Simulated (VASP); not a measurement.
Calculation: PBEsol GGA, VASP's PBE PAW potentials (set 64) (plane waves; VASP). Each cell was relaxed at this level, without spin-orbit coupling.

Problem. Which of these comes out without a gap?
A) MgH2, P4_2/mnm (136)
B) ZrN, Fm-3m (225)
C) BN, P6_3/mmc (194)
D) ZnO, P6_3mc (186)

Solution. B, ZrN, Fm-3m (225). The others have gaps of 0.68 eV (ZnO, P6_3mc (186)), 3.52 eV (MgH2, P4_2/mnm (136)), 4.19 eV (BN, P6_3/mmc (194)).
